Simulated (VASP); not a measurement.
# Ga3BiO4 (P-3m1) in VASP: further runs

The runs below take Ga3BiO4 through relaxation of cell and atoms, with PBE.

Program: VASP 6.6.1. These are calculated values, not measurements. Logs are shortened: lines on timing, memory, paths and dates and some standing lists are left out, and cuts for length are marked.

### 1 Starting point

Symmetry: P-3m1, No. 164, trigonal system. The conventional cell has a = 3.500 Å, b = 3.500 Å, c = 11.000 Å, α = 90.00°, β = 90.00°, γ = 120.00°. Ga (site symmetry 3m) is surrounded by 1 O at 1.90 Å. Ga (site symmetry -3m) has 6 O at 2.25 Å as nearest neighbours. Bi (site symmetry -3m) is surrounded by 6 O at 2.46 Å. Around O (site symmetry 3m) lie 1 Ga at 1.90 Å. O (site symmetry 3m) has 6 Ga at 2.25 to 2.36 Å as nearest neighbours.

The cell was built by a generator and needn't be a form met in nature.

### 2 Relaxation of cell and atoms, PBE

Input file INCAR:

```
PREC = Normal ; ENCUT = 520
EDIFF = 1E-4 ; ISMEAR = 0
SIGMA = 0.15 ; LREAL = F
LASPH = T ; NELM = 60
ALGO = Fast ; ISIF = 3
LWAVE = F ; LCHARG = F
GGA = PE ; IBRION = 2
NSW = 24 ; EDIFFG = -0.08
```

Input file KPOINTS:

```
regular mesh
0
Gamma
  5 5 2
```

Input file POSCAR:

```
Ga3BiO4
1.0
    3.5000000000      0.0000000000      0.0000000000
   -1.7500000000      3.0310889100      0.0000000000
    0.0000000000      0.0000000000     11.0000000000
Ga Bi O
3 1 4
Direct
    0.3333333300      0.6666666700      0.3000000000
    0.6666666700      0.3333333300      0.7000000000
    0.0000000000      0.0000000000      0.5000000000
    0.0000000000      0.0000000000      0.0000000000
    0.3333333300      0.6666666700      0.1270000000
    0.6666666700      0.3333333300      0.8730000000
    0.6666666700      0.3333333300      0.4100000000
    0.3333333300      0.6666666700      0.5900000000
```

Potentials or basis: VASP PAW PBE potentials, release 64 (Ga_d, Bi_d, O).

The run is started by

```sh
> cat potpaw_PBE.64/Ga_d/POTCAR potpaw_PBE.64/Bi_d/POTCAR potpaw_PBE.64/O/POTCAR > POTCAR
> mpirun -np 1 vasp_std > vasp.out
```

OUTCAR:

```text
PREC = Normal
   ENCUT = 520
   EDIFF = 1E-4
   ISMEAR = 0
   LREAL = F
   LASPH = T
   NELM = 60
   ISIF = 3
   GGA = PE
   IBRION = 2
   NSW = 24
   EDIFFG = -0.08

 ion  position               nearest neighbor table
   1  0.333  0.667  0.300-   5 1.90   7 2.36   7 2.36   7 2.36
   2  0.667  0.333  0.700-   6 1.90   8 2.36   8 2.36   8 2.36
   3  0.000  0.000  0.500-   7 2.25   8 2.25   8 2.25   7 2.25   7 2.25   8 2.25
   4  0.000  0.000  0.000-   5 2.46   6 2.46   5 2.46   6 2.46   6 2.46   5 2.46
   5  0.333  0.667  0.127-   1 1.90   4 2.46   4 2.46   4 2.46
   6  0.667  0.333  0.873-   2 1.90   4 2.46   4 2.46   4 2.46
   7  0.667  0.333  0.410-   3 2.25   3 2.25   3 2.25   1 2.36   1 2.36   1 2.36
   8  0.333  0.667  0.590-   3 2.25   3 2.25   3 2.25   2 2.36   2 2.36   2 2.36

  LATTYP: Found a hexagonal cell.
 ALAT       =     3.5000000000
 C/A-ratio  =     3.1428571429

  Lattice vectors:

 A1 = (   3.5000000000,   0.0000000000,   0.0000000000)
 A2 = (  -1.7500000000,   3.0310889100,   0.0000000000)
 A3 = (   0.0000000000,   0.0000000000,  11.0000000000)

Analysis of symmetry for initial positions (statically):
=====================================================================
 Subroutine PRICEL returns:
 Original cell was already a primitive cell.

 Routine SETGRP: Setting up the symmetry group for a
 hexagonal supercell.

 Subroutine GETGRP returns: Found 12 space group operations
 (whereof 12 operations were pure point group operations)
 out of a pool of 24 trial point group operations.

The static configuration has the point symmetry D_3d.

Analysis of symmetry for dynamics (positions and initial velocities):
=====================================================================
 Subroutine PRICEL returns:
 Original cell was already a primitive cell.

 Routine SETGRP: Setting up the symmetry group for a
 hexagonal supercell.

 Subroutine GETGRP returns: Found 12 space group operations
 (whereof 12 operations were pure point group operations)
 out of a pool of 24 trial point group operations.

The dynamic configuration has the point symmetry D_3d.

 Subroutine INISYM returns: Found 12 space group operations
 (whereof 12 operations are pure point group operations),
 and found     1 'primitive' translations

----------------------------------------------------------------------------------------

                                     Primitive cell

  volume of cell :     116.6969

  direct lattice vectors                    reciprocal lattice vectors
     3.500000000  0.000000000  0.000000000     0.285714286  0.164957220  0.000000000
    -1.750000000  3.031088910  0.000000000     0.000000000  0.329914440  0.000000000
     0.000000000  0.000000000 11.000000000     0.000000000  0.000000000  0.090909091

  length of vectors
     3.500000000  3.499999997 11.000000000     0.329914440  0.329914440  0.090909091

  position of ions in fractional coordinates (direct lattice)
     0.333333330  0.666666670  0.300000000
     0.666666670  0.333333330  0.700000000
     0.000000000  0.000000000  0.500000000
     0.000000000  0.000000000  0.000000000
     0.333333330  0.666666670  0.127000000
     0.666666670  0.333333330  0.873000000
     0.666666670  0.333333330  0.410000000
     0.333333330  0.666666670  0.590000000

  ion indices of the primitive-cell ions
   primitive index   ion index
                 1           1
                 2           2
                 3           3
                 4           4
                 5           5
                 6           6
                 7           7
                 8           8

----------------------------------------------------------------------------------------

 KPOINTS: regular mesh

Automatic generation of k-mesh.
 Grid dimensions read from file:
 generate k-points for:    5    5    2

 Generating k-lattice:

  Cartesian coordinates                     Fractional coordinates (reciprocal lattice)
     0.057142857  0.032991444  0.000000000     0.200000000  0.000000000  0.000000000
     0.000000000  0.065982888  0.000000000     0.000000000  0.200000000  0.000000000
     0.000000000  0.000000000  0.045454545     0.000000000  0.000000000  0.500000000

  Length of vectors
     0.065982888  0.065982888  0.045454545

  Shift w.r.t. Gamma in fractional coordinates (k-lattice)
     0.000000000  0.000000000  0.000000000

 Subroutine IBZKPT returns following result:
 ===========================================

 Found     10 irreducible k-points:

 Following reciprocal coordinates:
            Coordinates               Weight
  0.000000  0.000000  0.000000      1.000000
  0.200000  0.000000  0.000000      6.000000
  0.400000 -0.000000  0.000000      6.000000
  0.200000  0.200000  0.000000      6.000000
  0.400000  0.200000  0.000000      6.000000
  0.000000  0.000000  0.500000      1.000000
  0.200000  0.000000  0.500000      6.000000
  0.400000 -0.000000  0.500000      6.000000
  0.200000  0.200000  0.500000      6.000000
  0.400000  0.200000  0.500000      6.000000
   k-points           NKPTS =     10   k-points in BZ     NKDIM =     10   number of bands    NBANDS=     46
   number of dos      NEDOS =    301   number of ions     NIONS =      8
   total plane-waves  NPLWV =  25600
   dimension x,y,z NGX =    20 NGY =   20 NGZ =   64
   dimension x,y,z NGXF=    40 NGYF=   40 NGZF=  128
   ions per type =               3   1   4
   NGX,Y,Z   is equivalent  to a cutoff of   9.50,  9.50,  9.67 a.u.
   NGXF,Y,Z  is equivalent  to a cutoff of  19.00, 19.00, 19.34 a.u.
 SYSTEM =  unknown system
   PREC   = normal    normal or accurate (medium, high low for compatibility)
   ISTART =      0    job   : 0-new  1-cont  2-samecut
   ICHARG =      2    charge: 1-file 2-atom 10-const
   ISPIN  =      1    spin polarized calculation?
   LNONCOLLINEAR =      F non collinear calculations
   LSORBIT =      F    spin-orbit coupling
   LASPH  =      T    aspherical Exc in radial PAW
   ENCUT  =  520.0 eV  38.22 Ry    6.18 a.u.   6.51  6.51 20.45*2*pi/ulx,y,z
   NELM   =     60;   NELMIN=  2; NELMDL= -5     # of ELM steps
   EDIFF  = 0.1E-03   stopping-criterion for ELM
   LREAL  =      F    real-space projection
   EDIFFG = -.8E-01   stopping-criterion for IOM
   NSW    =     24    number of steps for IOM
   IBRION =      2    ionic relax: 0-MD 1-quasi-New 2-CG
   NFREE  =      1    steps in history (QN), initial steepest desc. (CG)
   ISIF   =      3    stress and relaxation
   ISYM   =      2    0-nonsym 1-usesym 2-fastsym
   POTIM  = 0.5000    time-step for ionic-motion
   TEBEG  =    0.0;   TEEND  =   0.0 temperature during run
   PSTRESS=    0.0 pullay stress
   NELECT =      78.0000    total number of electrons
   NUPDOWN=      -1.0000    fix difference up-down
   EMIN   =  10.00;   EMAX   =-10.00  energy-range for DOS
   EFERMI =   0.00;   METHOD = LEGACY
   ISMEAR =     0;   SIGMA  =   0.15  broadening in eV -4-tet -1-fermi 0-gaus
   EFERMI_NEDOS =   21; number of points for ismear=-14 and -15
   IALGO  =     68    algorithm
   IMIX   =      4    mixing-type and parameters
     AMIX     =   0.40;   BMIX     =  1.00
     AMIX_MAG =   1.60;   BMIX_MAG =  1.00
  volume/ion in A,a.u.               =      14.59        98.44
  Fermi-wavevector in a.u.,A,eV,Ry     =   1.431374  2.704905 27.876059  2.048833
  Thomas-Fermi vector in A             =   2.551118
   LORBIT       =      0    0 simple, 1 ext, 2 COOP (PROOUT), +10 PAW based schemes
   GGA     = PE    functional components
   LHFCALC =     F    Hartree Fock is set to
   AEXX    =    0.0000 exact exchange contribution
   IVDW    =     0    specifies the selected vdW correction
   LEPSILON=     F    determine dielectric tensor
   LRPA    =     F    only Hartree local field effects (RPA)
 conjugate gradient relaxation of ions
 non-spin polarized calculation
 RMM-DIIS sequential band-by-band and
 Gauss-broadening in eV      SIGMA  =   0.15
  energy-cutoff  :      520.00
  volume of cell :      116.70
 maximum number of plane-waves:      3197
   NGX = 13   NGY = 13   NGZ = 41

--------------------------------------- Ionic step        1  -------------------------------------------

 number of electron      78.0000016 magnetization

 Free energy of the ion-electron system (eV)
  ---------------------------------------------------
  ext. energy  EPLUGINS =         0.00000000
  ---------------------------------------------------
  free energy    TOTEN  =       -38.49834136 eV

  energy without entropy =      -38.48751228  energy(sigma->0) =      -38.49292682

------------------------ aborting loop because EDIFF is reached ----------------------------------------

  FORCE on cell =-STRESS in cart. coord.  units (eV):
  Direction    XX          YY          ZZ          XY          YZ          ZX
  --------------------------------------------------------------------------------------
  -------------------------------------------------------------------------------------
  Total        1.6562544      1.6562544      7.0574722      0.0000000      0.0000000      0.0000000
  in kB       22.7393593     22.7393593     96.8947736      0.0000000      0.0000000      0.0000000
  external PRESSURE =      47.4578307 kB  Pullay stress =       0.0000000 kB
[... 107 lines left out ...]
  FREE ENERGIE OF THE ION-ELECTRON SYSTEM (eV)
  ---------------------------------------------------
  free  energy   TOTEN  =       -38.6499339675 eV

  energy  without entropy=      -38.6366945715  energy(sigma->0) =      -38.64331427

[... ionic steps 4 to 16 ...]

--------------------------------------- Ionic step       17  -------------------------------------------

 number of electron      77.9999818 magnetization

------------------------ aborting loop because EDIFF is reached ----------------------------------------

  FORCE on cell =-STRESS in cart. coord.  units (eV):
  Direction    XX          YY          ZZ          XY          YZ          ZX
  --------------------------------------------------------------------------------------
  -------------------------------------------------------------------------------------
  Total       -0.3991012     -0.3991012      1.1875311      0.0000000      0.0000000      0.0000000
  in kB       -5.3185977     -5.3185977     15.8255609      0.0000000      0.0000000      0.0000000
  external PRESSURE =       1.7294552 kB  Pullay stress =       0.0000000 kB
[... 69 lines left out ...]
  energy  without entropy=      -39.6925594473  energy(sigma->0) =      -39.69256106

--------------------------------------- Ionic step       19  -------------------------------------------

 number of electron      77.9999905 magnetization

 Free energy of the ion-electron system (eV)
  ---------------------------------------------------
  ext. energy  EPLUGINS =         0.00000000
  ---------------------------------------------------
  free energy    TOTEN  =       -39.70348786 eV

  energy without entropy =      -39.70348736  energy(sigma->0) =      -39.70348761

 E-fermi :   5.3675     XC(G=0): -10.6485

 val. band max:        4.8774104142   @ k =   0.0000   0.0000   0.5000
 cond. band min:       5.8151765694   @ k =   0.0000   0.0000   0.5000
 fundamental gap:      0.9377661552
 Fermi energy:         5.3675293884

 k-point     1 :       0.0000    0.0000    0.0000
  band No.  band energies     occupation
      1     -18.3655      2.00000
      2     -18.3655      2.00000
      3     -18.3248      2.00000
      4     -18.1235      2.00000
      5     -18.1235      2.00000
      6     -14.5512      2.00000
[... 514 lines left out ...]
  FREE ENERGIE OF THE ION-ELECTRON SYSTEM (eV)
  ---------------------------------------------------
  free  energy   TOTEN  =       -39.7034878556 eV

  energy  without entropy=      -39.7034873639  energy(sigma->0) =      -39.70348761

 reached required accuracy - stopping structural energy minimisation
```

It took 7.3 min on 1 thread of AMD EPYC 7R13 (Zen 3), shared host; peak memory 0.17 GiB.

What came out:

```
Free energy                            : -39.7035 eV
Relaxed volume                         : 15.07 Å³/atom
Relaxed cell                           : a = 3.290 Å, b = 3.290 Å, c = 12.867 Å, α = 90.00°, β = 90.00°, γ = 120.00°
Space group after relaxing (to 0.05 Å) : P-3m1 (No. 164)
Energy gained by relaxing              : 150.6 meV/atom
Ionic steps                            : 19
Pressure after relaxing                : -0.4 GPa
Largest force after relaxing           : 0.065 eV/Å
Band gap on the k mesh                 : 0.94 eV, direct
```

Forces on the atoms (eV/Å):
```
Ga   0.000  0.000  0.033
Ga   0.000  0.000 -0.033
Ga   0.000  0.000  0.000
Bi   0.000  0.000  0.000
O    0.000  0.000  0.030
O    0.000  0.000 -0.030
O    0.000  0.000 -0.065
O    0.000  0.000  0.065
```

Stress tensor (GPa, compression positive):
```
-0.60  0.00  0.00
 0.00 -0.60  0.00
 0.00  0.00  0.03
```

Step by step:
```tsv
step	energy change (eV)	largest force (eV/Å)	pressure (GPa)	volume (Å³)
1	0.0000	0.4538	4.75	116.70
2	-0.1476	0.6444	-2.18	124.11
3	-0.1516	0.6029	-1.27	122.93
4	-0.2158	0.5751	-0.82	122.31
5	-0.3228	0.5928	0.06	120.84
6	-0.3668	1.5518	2.01	117.57
7	-0.3815	1.1697	1.25	118.86
8	-0.4285	1.3684	1.13	118.97
9	-0.5838	1.8240	0.39	119.27
10	-0.7680	1.8888	-1.12	119.65
11	-0.8819	1.5259	-0.72	119.19
12	-0.9301	1.1669	-0.09	118.79
13	-0.9359	0.9880	0.35	118.60
14	-1.0183	0.7980	0.30	118.89
15	-1.1699	0.4382	0.15	119.71
16	-1.0853	0.7774	0.27	121.19
17	-1.1944	0.3222	0.17	120.23
18	-1.1942	0.2420	0.15	120.27
19	-1.2051	0.0653	-0.39	120.59
```

Final structure:
```
Ga Bi O
1.0
     3.28967    0.00000    0.00000
    -1.64483    2.84894    0.00000
     0.00000    0.00000   12.86713
Ga Bi O
3 1 4
Direct
  0.33333 0.66667 0.27107
  0.66667 0.33333 0.72893
  0.00000 0.00000 0.50000
  0.00000 0.00000 0.00000
  0.33333 0.66667 0.11150
  0.66667 0.33333 0.88850
  0.66667 0.33333 0.42546
  0.33333 0.66667 0.57454
```

Levels at points of the mesh, in eV from the valence-band top:
```
           k point  band 35  band 36  band 37  band 38  band 39  band 40  band 41  band 42  band 43  band 44
(0.00, 0.00, 0.00)    -1.89    -1.88    -1.88    -1.63    -0.62     1.54     1.98     4.11     6.34     6.48
(0.00, 0.00, 0.50)    -1.89    -1.89    -1.88    -1.88     0.00     0.94     2.37     3.98     6.48     6.48
```

Caveat: spin-orbit coupling is left out, which as a rule narrows the gap of such compounds by several tenths of an eV; an odd mesh through Γ misses points on the zone boundary, where band edges often lie; the relaxation stopped at a loose force limit of 0.08 eV/Å, so its end isn't a converged minimum.

### 3 Relaxation of cell and atoms, PBE

This run uses another cell than the first one, of 13.60 Å³/atom, 0.932 times its volume.

INCAR is that of step 2.

Input file KPOINTS:

```
regular mesh
0
Gamma
  4 4 2
```

Input file POSCAR:

```
Ga3BiO4
1.0
    3.5820529600      0.0000000000      0.0000000000
    0.0000000000      3.5820529600      0.0000000000
    0.0000000000      0.0000000000      8.4771335700
Ga Bi O
3 1 4
Direct
    0.0000000000      0.0000000000      0.7256186600
    0.0000000000      0.0000000000      0.2743813400
    0.5000000000      0.5000000000      0.0000000000
    0.5000000000      0.5000000000      0.5000000000
    0.0000000000      0.5000000000      0.8414371600
    0.5000000000      0.0000000000      0.1585628400
    0.0000000000      0.5000000000      0.1585628400
    0.5000000000      0.0000000000      0.8414371600
```

Potentials or basis: VASP PAW PBE potentials, release 64 (Ga_d, Bi_d, O).

The run is started by

```sh
> cat potpaw_PBE.64/Ga_d/POTCAR potpaw_PBE.64/Bi_d/POTCAR potpaw_PBE.64/O/POTCAR > POTCAR
> mpirun -np 1 vasp_std > vasp.out
```

Wall time 5.7 min (1 thread of AMD EPYC 7R13 (Zen 3), shared host); peak memory 0.16 GiB.

Results (log left out):

* Free energy: -40.5244 eV
* Relaxed volume: 14.70 Å³/atom
* Relaxed cell: a = 3.615 Å, b = 3.615 Å, c = 8.998 Å, α = 90.00°, β = 90.00°, γ = 90.00°
* Space group after relaxing (to 0.05 Å): P4/mmm (No. 123)
* Energy gained by relaxing: 139.0 meV/atom
* Ionic steps: 17
* Pressure after relaxing: -0.2 GPa
* Largest force after relaxing: 0.073 eV/Å
* Band gap on the k mesh: none (metal or under the smearing width)

Forces on the atoms (eV/Å):
```
Ga   0.000  0.000 -0.073
Ga   0.000  0.000  0.073
Ga   0.000  0.000  0.000
Bi   0.000  0.000  0.000
O    0.000  0.000 -0.056
O    0.000  0.000  0.056
O    0.000  0.000  0.056
O    0.000  0.000 -0.056
```

Stress tensor (GPa, compression positive):
```
-0.61  0.00  0.00
 0.00 -0.61  0.00
 0.00  0.00  0.50
```

Step by step:
```
step  energy change (eV)  largest force (eV/Å)  pressure (GPa)  volume (Å³)
   1              0.0000                3.0195           -3.75       108.77
   2             -0.7746                0.6521            4.61       103.75
   3             -0.7834                0.3637            5.39       103.26
   4             -0.8858                0.2044           -1.95       108.89
   5             -0.8977                0.3029            0.14       107.46
   6             -0.8976                0.2283           -0.57       107.58
   7             -0.9228                0.1697            0.05       107.91
   8             -0.9814                0.0960            0.42       108.87
   9             -1.0110                0.5486            2.85       110.76
  10             -1.0205                0.5314            2.42       111.17
  11             -1.0449                0.4911            2.20       112.39
  12             -1.0759                0.4060            1.06       114.84
  13             -1.0622                0.3231           -0.03       119.69
  14             -1.0794                0.3179            0.73       116.61
  15             -1.0786                0.3665            0.94       117.35
  16             -1.0932                0.2275            0.30       117.42
  17             -1.1124                0.0727           -0.24       117.58
```

Final structure:
```xyz
8
Lattice="3.6149 0.0000 0.0000 0.0000 3.6149 0.0000 0.0000 0.0000 8.9978" Properties=species:S:1:pos:R:3 pbc="T T T"
Ga    0.0000    0.0000    7.0427
Ga    0.0000    0.0000    1.9551
Ga    1.8075    1.8075    0.0000
Bi    1.8075    1.8075    4.4989
O     0.0000    1.8075    7.7430
O     1.8075    0.0000    1.2548
O     0.0000    1.8075    1.2548
O     1.8075    0.0000    7.7430
```

Levels at points of the mesh, in eV from the Fermi level:
```tsv
k point	band 36	band 37	band 38	band 39	band 40	band 41	band 42	band 43
(0.00, 0.00, 0.00)	-1.52	-1.41	-0.96	-0.60	2.30	2.31	2.31	2.77
(0.50, 0.00, 0.00)	-3.04	-2.71	-2.58	0.08	1.16	2.74	3.59	3.84
(0.50, 0.50, 0.00)	-1.36	-1.16	-0.84	-0.73	-0.39	0.74	0.80	3.29
(0.00, 0.00, 0.50)	-1.52	-1.52	-1.41	1.20	1.78	2.34	2.34	2.35
(0.50, 0.00, 0.50)	-2.69	-2.58	-1.83	-0.23	0.55	3.02	3.61	3.85
(0.50, 0.50, 0.50)	-1.36	-1.16	-0.84	-0.73	-0.06	0.35	0.48	3.72
```

Caveat: the k mesh is coarse (spacing up to 0.44 Å⁻¹), so the values aren't converged; spin-orbit coupling is left out, which moves the levels of the heavy elements; the relaxation stopped at a loose force limit of 0.08 eV/Å, so its end isn't a converged minimum.
